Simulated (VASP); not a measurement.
These are PBE0 hybrid, VASP's PBE PAW potentials (set 64) (plane waves; VASP 6.6.1) values and carry that method's errors.

A VASP calculation is set up with these files.

### INCAR
```
SYSTEM = BP
PREC = Accurate; ENCUT = 520; LREAL = .FALSE.
LASPH = .TRUE.; ISYM = 3
EDIFF = 1E-6; NELM = 60; ALGO = Normal
ISMEAR = 0; SIGMA = 0.05
GGA = PE; LHFCALC = .TRUE.; AEXX = 0.25
HFRCUT = -1; PRECFOCK = Fast
ISIF = 2
LWAVE = .FALSE.; LCHARG = .FALSE.
```

**KPOINTS_OPT**
```
named points and PBE's band edges
10
Reciprocal
  0.000000   0.000000   0.000000 1 ! GAMMA
 -0.500000  -0.500000   0.000000 1 ! X
  0.000000   0.000000   0.500000 1 ! L
 -0.500000  -0.250000   0.250000 1 ! W
 -0.375000   0.000000   0.375000 1 ! K
 -0.375000  -0.375000   0.250000 1 ! U
 -0.035710  -0.035710   0.000000 1 ! near an edge
 -0.428570  -0.428570   0.000000 1 ! near an edge
 -0.392860  -0.392860   0.000000 1 ! near an edge
 -0.464290  -0.464290   0.000000 1 ! near an edge
```

KPOINTS:
```
Regular mesh
0
gamma
  8 8 8
0 0 0
```

POSCAR:
```
BP
1
    0.0000000000     2.2731460608     2.2731460608
    2.2731460608     0.0000000000     2.2731460608
    2.2731460608     2.2731460608     0.0000000000
B P
1 1
Direct
  0.0000000000   0.0000000000   0.0000000000
  0.2500000000   0.2500000000   0.2500000000
```

POTCAR, in this order: B P (PBE.64 set). Program: vasp_std. Read from the step before: WAVECAR.

The resulting files:

File OSZICAR:
```
       N       E                     dE             d eps       ncg     rms          rms(c)
DAV:   1    -0.157668275044E+02   -0.15767E+02   -0.28899E-01   528   0.443E+00    0.159E+00
DAV:   2    -0.157695170924E+02   -0.26896E-02   -0.63316E-03   680   0.607E-01    0.108E+00
DAV:   3    -0.157692119920E+02    0.30510E-03   -0.34251E-04   608   0.145E-01    0.617E-01
DAV:   4    -0.157690779535E+02    0.13404E-03   -0.52389E-05   560   0.695E-02    0.348E-01
DAV:   5    -0.157690304412E+02    0.47512E-04   -0.13504E-05   584   0.373E-02    0.195E-01
DAV:   6    -0.157690141858E+02    0.16255E-04   -0.48999E-06   632   0.216E-02    0.109E-01
DAV:   7    -0.157690087488E+02    0.54370E-05   -0.17344E-06   392   0.127E-02    0.610E-02
DAV:   8    -0.157690069483E+02    0.18005E-05   -0.64304E-07   328   0.774E-03    0.339E-02
DAV:   9    -0.157690063610E+02    0.58731E-06   -0.22348E-07   280   0.449E-03
   1 F= -.15769006E+02 E0= -.15769006E+02  d E =-.677849E-11
       N       E                     dE             ncg
```

File OUTCAR:
```
------------------------ aborting loop because EDIFF is reached ----------------------------------------
  FORCE on cell =-STRESS in cart. coord.  units (eV):
  Direction    XX          YY          ZZ          XY          YZ          ZX
  --------------------------------------------------------------------------------------
  Total       -0.4636466     -0.4636466     -0.4636466      0.0000000      0.0000000     -0.0000000
  in kB      -31.6217288    -31.6217288    -31.6217288      0.0000000      0.0000000     -0.0000000
  external PRESSURE =     -31.6217288 kB  Pullay stress =       0.0000000 kB
  volume of cell :       23.49
      direct lattice vectors                 reciprocal lattice vectors
     0.000000000  2.273146061  2.273146061    -0.219959469  0.219959469  0.219959469
     2.273146061  0.000000000  2.273146061     0.219959469 -0.219959469  0.219959469
     2.273146061  2.273146061  0.000000000     0.219959469  0.219959469 -0.219959469
  FREE ENERGIE OF THE ION-ELECTRON SYSTEM (eV)
  ---------------------------------------------------
  free  energy   TOTEN  =       -15.7690063610 eV

  energy  without entropy=      -15.7690063610  energy(sigma->0) =      -15.76900636

  exchange ACFDT corr.  =         0.00000000  see jH, gK, PRB 81, 115126
```
(Selected blocks of OUTCAR.)

**OUTCAR**
```
 val. band max:        6.6031570356   @ k =   0.0000   0.0000   0.0000

 cond. band min:       9.2901640426   @ k =   0.3750   0.3750   0.0000


 Fermi energy:         6.8093694396

 k-point     1 :       0.0000    0.0000    0.0000
  band No.  band energies     occupation
      1     -10.5350      2.00000
      2       6.6032      2.00000
      3       6.6032      2.00000
      4       6.6032      2.00000
      5      11.6010      0.00000
      6      11.6010      0.00000
      7      11.6010      0.00000
      8      15.9127      0.00000

 k-point     2 :       0.1250    0.0000    0.0000
  band No.  band energies     occupation
      1     -10.2303      2.00000
      2       4.5758      2.00000
      3       6.1437      2.00000
      4       6.1437      2.00000
      5      12.1520      0.00000
      6      12.2445      0.00000
      7      12.2445      0.00000
      8      16.7537      0.00000

 k-point     3 :       0.2500    0.0000    0.0000
  band No.  band energies     occupation
      1      -9.3267      2.00000
      2       1.2170      2.00000
      3       5.3744      2.00000
      4       5.3744      2.00000
      5      12.2295      0.00000
      6      13.0941      0.00000
      7      13.0941      0.00000
      8      18.2879      0.00000

 k-point     4 :       0.3750    0.0000    0.0000
  band No.  band energies     occupation
      1      -7.9431      2.00000
      2      -1.8239      2.00000
      3       4.8314      2.00000
      4       4.8314      2.00000
      5      12.0701      0.00000
      6      13.1440      0.00000
      7      13.1440      0.00000
      8      18.7628      0.00000

 k-point     5 :       0.5000    0.0000    0.0000
  band No.  band energies     occupation
      1      -6.8940      2.00000
      2      -3.4498      2.00000
      3       4.6475      2.00000
      4       4.6475      2.00000
      5      12.0004      0.00000
      6      13.0232      0.00000
      7      13.0232      0.00000
...
```

The compound is BP in the zinc blende structure. The cell was relaxed first with PBE, not with PBE0, so a pressure remains here.
